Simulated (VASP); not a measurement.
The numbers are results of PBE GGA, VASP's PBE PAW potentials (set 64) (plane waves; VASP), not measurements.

VASP ran on this input.

File KPOINTS:
```
Automatic mesh
0
Gamma
1 1 1
0 0 0
```

POSCAR:
```
B32N31
1.0
  7.2488848259   0.0000000000   0.0000000000
  0.0000000000   7.2488848259   0.0000000000
  0.0000000000   0.0000000000   7.2488848259
B N
32 31
Direct
  0.5000000000   0.0000000000   0.0000000000
  0.7542500000   0.2443960000   0.0027680000
  0.7565400000   0.0004990000   0.2501000000
  0.0000000000   0.0000000000   0.0000000000
  0.2500000000   0.2500000000   0.0000000000
  0.5034640000   0.5003420000   0.0042300000
  0.7500000000   0.7500000000   0.0000000000
  0.2500000000   0.0000000000   0.2500000000
  0.5027990000   0.2568010000   0.2518910000
  0.7433380000   0.4950150000   0.2520100000
  0.5023430000   0.0048060000   0.4966110000
  0.7568420000   0.2444690000   0.5041040000
  0.7500000000   0.0000000000   0.7500000000
  0.0000000000   0.5000000000   0.0000000000
  0.2500000000   0.7500000000   0.0000000000
  0.0000000000   0.2500000000   0.2500000000
  0.2509300000   0.5001480000   0.2500930000
  0.4935730000   0.7458280000   0.2467210000
  0.0000000000   0.0000000000   0.5000000000
  0.2448550000   0.2553360000   0.4945690000
  0.5049040000   0.4932310000   0.4948080000
  0.7539510000   0.7458770000   0.4992010000
  0.2500000000   0.0000000000   0.7500000000
  0.4990230000   0.2521100000   0.7493740000
  0.7498040000   0.4956120000   0.7454940000
  0.0000000000   0.7500000000   0.2500000000
  0.0000000000   0.5000000000   0.5000000000
  0.2500000000   0.7500000000   0.5000000000
  0.0000000000   0.2500000000   0.7500000000
  0.2500000000   0.5000000000   0.7500000000
  0.5000000000   0.7500000000   0.7500000000
  0.0000000000   0.7500000000   0.7500000000
  0.6196410000   0.1265320000   0.1221840000
  0.8809870000   0.3797330000   0.1291490000
  0.8812910000   0.1288130000   0.3762530000
  0.1250000000   0.1250000000   0.1250000000
  0.3787780000   0.3756750000   0.1202730000
  0.6279950000   0.6183040000   0.1251820000
  0.8750000000   0.8750000000   0.1250000000
  0.3797080000   0.1264600000   0.3743830000
  0.8681490000   0.6190840000   0.3759450000
  0.6282700000   0.1318770000   0.6184210000
  0.8691190000   0.3719870000   0.6192700000
  0.8750000000   0.1250000000   0.8750000000
  0.1250000000   0.6250000000   0.1250000000
  0.3750000000   0.8750000000   0.1250000000
  0.1250000000   0.3750000000   0.3750000000
  0.3744390000   0.6256050000   0.3760590000
  0.6250000000   0.8750000000   0.3750000000
  0.1250000000   0.1250000000   0.6250000000
  0.3683970000   0.3696250000   0.6214780000
  0.6221070000   0.6255510000   0.6196640000
  0.8750000000   0.8750000000   0.6250000000
  0.3750000000   0.1250000000   0.8750000000
  0.6250000000   0.3750000000   0.8750000000
  0.8750000000   0.6250000000   0.8750000000
  0.1250000000   0.8750000000   0.3750000000
  0.1250000000   0.6250000000   0.6250000000
  0.3750000000   0.8750000000   0.6250000000
  0.1250000000   0.3750000000   0.8750000000
  0.3750000000   0.6250000000   0.8750000000
  0.6250000000   0.8750000000   0.8750000000
  0.1250000000   0.8750000000   0.8750000000
```

### INCAR
```
SYSTEM = B32N31
PREC = Normal
ENCUT = 400
EDIFF = 1E-5
NELM = 100
ALGO = Fast
LREAL = Auto
LASPH = .TRUE.
ISMEAR = 0
SIGMA = 0.05
GGA = PE
LWAVE = .TRUE.
LCHARG = .FALSE.
NELMIN = 4
ISYM = 0
NELECT = 250.0
ISPIN = 2
NUPDOWN = 2
MAGMOM = 63*0.0317
LORBIT = 10
IBRION = 2
ISIF = 2
NSW = 60
EDIFFG = -0.03
```

POTCAR, in this order: B N (PBE.64 set). Program: vasp_gam.

The cell is charged, with a uniform compensating background. The supercell is sampled at Γ alone, which is coarse: total energies, pressure and levels can be off, energies of defects by several tenths of an eV.

**Question.** Estimate the energy per atom (σ→0) after the relaxation in the fixed cell, with the moment held at 2 μB.

**Answer.** 
The energy per atom (σ→0) is -8.702 eV/atom.

OSZICAR:
```
...
RMM:   4    -0.548223724421E+03   -0.45272E-06   -0.51254E-06   382   0.558E-03
  48 F= -.54822372E+03 E0= -.54822372E+03  d E =-.344240E-03  mag=     2.0000
       N       E                     dE             d eps       ncg     rms          rms(c)
DAV:   1    -0.548223867294E+03   -0.14333E-03   -0.15844E-02   656   0.351E-01    0.323E-02
RMM:   2    -0.548223884513E+03   -0.17219E-04   -0.25974E-04   632   0.442E-02    0.169E-02
RMM:   3    -0.548223885663E+03   -0.11500E-05   -0.58182E-05   529   0.180E-02    0.105E-02
RMM:   4    -0.548223886812E+03   -0.11486E-05   -0.87641E-06   384   0.763E-03
  49 F= -.54822389E+03 E0= -.54822389E+03  d E =-.162391E-03  mag=     2.0000
```

The cell is a supercell with a defect, built from BN (zinc blende): vac_N, charge +1. NUPDOWN = 2 forces a triplet, which is an excited state here: the lowest empty spin-down level (8.60 eV) lies below the highest filled spin-up level (11.02 eV). The energy is thus not that of the defect's ground state.
